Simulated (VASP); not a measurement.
Output of a VASP run:

File OUTCAR:
```
 ion  position               nearest neighbor table
   1  0.000  0.000  0.000-   2 2.23   2 2.23   2 2.23   2 2.23   2 2.23   2 2.23
   2  0.500  0.500  0.500-   1 2.23   1 2.23   1 2.23   1 2.23   1 2.23   1 2.23
  LATTYP: Found a face centered cubic cell.
 ALAT       =     4.4600000000
 Subroutine PRICEL returns:
 Original cell was already a primitive cell.
 Subroutine GETGRP returns: Found 48 space group operations
The static configuration has the point symmetry O_h .
The dynamic configuration has the point symmetry O_h .
 Subroutine INISYM returns: Found 48 space group operations
 Subroutine IBZKPT returns following result:
 Found     84 irreducible k-points:

 Following reciprocal coordinates:
            Coordinates               Weight
  0.000000  0.000000  0.000000      1.000000
  0.076923  0.000000  0.000000      8.000000
  0.153846  0.000000  0.000000      8.000000
  0.230769  0.000000  0.000000      8.000000
  0.307692  0.000000  0.000000      8.000000
  0.384615  0.000000  0.000000      8.000000
  0.461538  0.000000  0.000000      8.000000
  0.076923  0.076923  0.000000      6.000000
  0.153846  0.076923  0.000000     24.000000
  0.230769  0.076923  0.000000     24.000000
  0.307692  0.076923  0.000000     24.000000
  0.384615  0.076923  0.000000     24.000000
  0.461538  0.076923  0.000000     24.000000
 -0.461538  0.076923  0.000000     24.000000
 -0.384615  0.076923  0.000000     24.000000
 -0.307692  0.076923  0.000000     24.000000
 -0.230769  0.076923  0.000000     24.000000
 -0.153846  0.076923  0.000000     24.000000
 -0.076923  0.076923  0.000000     12.000000
  0.153846  0.153846  0.000000      6.000000
  0.230769  0.153846  0.000000     24.000000
  0.307692  0.153846  0.000000     24.000000
  0.384615  0.153846  0.000000     24.000000
  0.461538  0.153846  0.000000     24.000000
 -0.461538  0.153846  0.000000     24.000000
 -0.384615  0.153846  0.000000     24.000000
 -0.307692  0.153846  0.000000     24.000000
 -0.230769  0.153846  0.000000     24.000000
 -0.153846  0.153846  0.000000     12.000000
  0.230769  0.230769  0.000000      6.000000
  0.307692  0.230769  0.000000     24.000000
  0.384615  0.230769  0.000000     24.000000
  0.461538  0.230769  0.000000     24.000000
 -0.461538  0.230769  0.000000     24.000000
 -0.384615  0.230769  0.000000     24.000000
 -0.307692  0.230769  0.000000     24.000000
 -0.230769  0.230769  0.000000     12.000000
  0.307692  0.307692  0.000000      6.000000
  0.384615  0.307692  0.000000     24.000000
  0.461538  0.307692  0.000000     24.000000
   k-points           NKPTS =     84   k-points in BZ     NKDIM =     84   number of bands    NBANDS=     11
   number of dos      NEDOS =    301   number of ions     NIONS =      2
   total plane-waves  NPLWV =  13824
   dimension x,y,z NGX =    24 NGY =   24 NGZ =   24
   dimension x,y,z NGXF=    48 NGYF=   48 NGZF=   48
   ions per type =               1   1
   PREC   = accura    normal or accurate (medium, high low for compatibility)
   ISTART =      0    job   : 0-new  1-cont  2-samecut
   ICHARG =      2    charge: 1-file 2-atom 10-const
   ISPIN  =      1    spin polarized calculation?
   LNONCOLLINEAR =      F non collinear calculations
   LSORBIT =      F    spin-orbit coupling
   INIWAV =      1    electr: 0-lowe 1-rand  2-diag
   ENCUT  =  520.0 eV  38.22 Ry    6.18 a.u.   5.86  5.86  5.86*2*pi/ulx,y,z
   NELM   =    100;   NELMIN=  2; NELMDL= -5     # of ELM steps
   EDIFF  = 0.1E-05   stopping-criterion for ELM
   LREAL  =      F    real-space projection
   NLSPLINE    = F    spline interpolate recip. space projectors
   LMAXMIX     =    6 max onsite mixed and CHGCAR
   VOSKOWN=      0    Vosko Wilk Nusair interpolation
   EDIFFG = 0.1E-04   stopping-criterion for IOM
   NSW    =      0    number of steps for IOM
   NBLOCK =      1;   KBLOCK =      1    inner block; outer block
   IBRION =     -1    ionic relax: 0-MD 1-quasi-New 2-CG
...
```

File OSZICAR:
```
       N       E                     dE             d eps       ncg     rms          rms(c)
DAV:   1     0.789304524839E+02    0.78930E+02   -0.83058E+03  1848   0.133E+03
DAV:   2    -0.225317308633E+02   -0.10146E+03   -0.97333E+02  2098   0.323E+02
DAV:   3    -0.256337170727E+02   -0.31020E+01   -0.30351E+01  2347   0.506E+01
DAV:   4    -0.256781496999E+02   -0.44433E-01   -0.44083E-01  2132   0.573E+00
DAV:   5    -0.256790741634E+02   -0.92446E-03   -0.91654E-03  2396   0.590E-01    0.251E+01
DAV:   6    -0.222835348568E+02    0.33955E+01   -0.16219E+01  2013   0.320E+01    0.967E+00
DAV:   7    -0.222294138070E+02    0.54121E-01   -0.32797E-01  2046   0.523E+00    0.587E+00
DAV:   8    -0.222053122747E+02    0.24102E-01   -0.69312E-02  1991   0.252E+00    0.404E-01
DAV:   9    -0.222039528016E+02    0.13595E-02   -0.12059E-02  2093   0.714E-01    0.195E-01
DAV:  10    -0.222036903013E+02    0.26250E-03   -0.17834E-03  2078   0.392E-01    0.290E-02
DAV:  11    -0.222036817809E+02    0.85204E-05   -0.52192E-05  2170   0.820E-02    0.186E-02
DAV:  12    -0.222036789249E+02    0.28560E-05   -0.89360E-06  2134   0.308E-02    0.830E-03
DAV:  13    -0.222036786407E+02    0.28420E-06   -0.32236E-07   996   0.714E-03
   1 F= -.22203679E+02 E0= -.22203521E+02  d E =-.473783E-03
```

File OUTCAR:
```
------------------------ aborting loop because EDIFF is reached ----------------------------------------
  FORCE on cell =-STRESS in cart. coord.  units (eV):
  Direction    XX          YY          ZZ          XY          YZ          ZX
  --------------------------------------------------------------------------------------
  Total        0.5716966      0.5716966      0.5716966     -0.0000000      0.0000000     -0.0000000
  in kB       41.2982429     41.2982429     41.2982429     -0.0000000      0.0000000     -0.0000000
  external PRESSURE =      41.2982429 kB  Pullay stress =       0.0000000 kB
  volume of cell :       22.18
      direct lattice vectors                 reciprocal lattice vectors
     0.000000000  2.230000000  2.230000000    -0.224215247  0.224215247  0.224215247
     2.230000000  0.000000000  2.230000000     0.224215247 -0.224215247  0.224215247
     2.230000000  2.230000000  0.000000000     0.224215247  0.224215247 -0.224215247
  FREE ENERGIE OF THE ION-ELECTRON SYSTEM (eV)
  ---------------------------------------------------
  free  energy   TOTEN  =       -22.2036786407 eV

  energy  without entropy=      -22.2032048579  energy(sigma->0) =      -22.20352071
```
(Selected blocks of OUTCAR.)

POSCAR:
```
TaC
1
    0.0000000000     2.2300000000     2.2300000000
    2.2300000000     0.0000000000     2.2300000000
    2.2300000000     2.2300000000     0.0000000000
Ta C
1 1
Direct
  0.0000000000   0.0000000000   0.0000000000
  0.5000000000   0.5000000000   0.5000000000
```

Problem. Reconstruct the remaining input files.

Solution. This is not unique; one that fits is the input of the run itself, PBE GGA, plane waves, VASP's PBE PAW potentials (set 64).

**KPOINTS**
```
Automatic mesh
0
Gamma
13 13 13
0 0 0
```

INCAR:
```
SYSTEM=TaC
PREC=Accurate; ENCUT=520; LREAL=.FALSE.
LASPH=.TRUE.
EDIFF=1E-6; NELM=100; ALGO=Normal
LMAXMIX=6
ISMEAR=1; SIGMA=0.1
GGA=PE
ISIF=2
LWAVE=.FALSE.; LCHARG=.FALSE.
```

POTCAR, in this order: Ta_pv C (PBE.64 set). Program: vasp_std.

The compound is TaC in the rock salt structure. The cell was not relaxed at this level. The electron count is odd and the run is not spin-polarised, which forces a metal.
